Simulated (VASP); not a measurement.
Here is a VASP 6.6.1 calculation.

INCAR

```
PREC = Accurate
ENCUT = 520
EDIFF = 1E-6
ISMEAR = -1
SIGMA = 0.05
LREAL = F
LASPH = T
NELM = 60
ALGO = Fast
ISIF = 2
LWAVE = F
LCHARG = F
GGA = PE
NBANDS = 24
```

Contents of KPOINTS:

```
Automatic mesh
0
Gamma
  4 4 2
```

The input POSCAR:

```
BaCaH3Br
1.0
    2.1228270000      3.7474750000     -0.0285880000
   -2.1529550000      3.7648700000     -0.0097160000
   -0.0320020000     -0.0375020000      7.2332410000
Br H Ca Ba
1 3 1 1
Direct
    0.0095343056      0.9511935030      0.5146513662
    0.3377626786      0.3555085729      0.1243601700
    0.6476117792      0.7305217708      0.8394872610
    1.0078679345     -0.0023997887     -0.0063464480
    0.3053034490      0.3358547466      0.7958642854
    0.6830853766      0.6785113517      0.1650419862
```

Potentials or basis: VASP PAW PBE potentials, release 64 (Br, H, Ca_sv, Ba_sv).

Launch:

```sh
$ cat potpaw_PBE.64/Br/POTCAR potpaw_PBE.64/H/POTCAR potpaw_PBE.64/Ca_sv/POTCAR potpaw_PBE.64/Ba_sv/POTCAR > POTCAR
$ mpirun -np 1 vasp_std > vasp.out
```

Task: Estimate the largest force.

Result: 1.420 eV/Å.

Task: Predict the band gap on the k mesh.

Result: 2.09 eV, indirect (least direct gap 2.17 eV).

Task: Predict the pressure.

Result: 0.5 GPa.

Forces on the atoms (eV/Å):
```
Br  -0.149  0.231 -0.005
H    0.196 -0.046 -0.500
H    0.297 -0.189 -0.634
H   -0.125  0.199 -0.255
Ca  -0.032  0.116  0.021
Ba  -0.187 -0.311  1.373
```

Caveat: the k mesh is coarse (spacing up to 0.43 Å⁻¹), so the values aren't converged; spin-orbit coupling is left out, which moves the levels of the heavy elements. A hybrid or GW would open this gap; PBE tends to underestimate it.

The PBE single point behind this (6 atoms in its input) took 1.9 min of wall time on one MPI rank of Intel Xeon Platinum 8488C (Sapphire Rapids). The host was shared, so the time is rough.
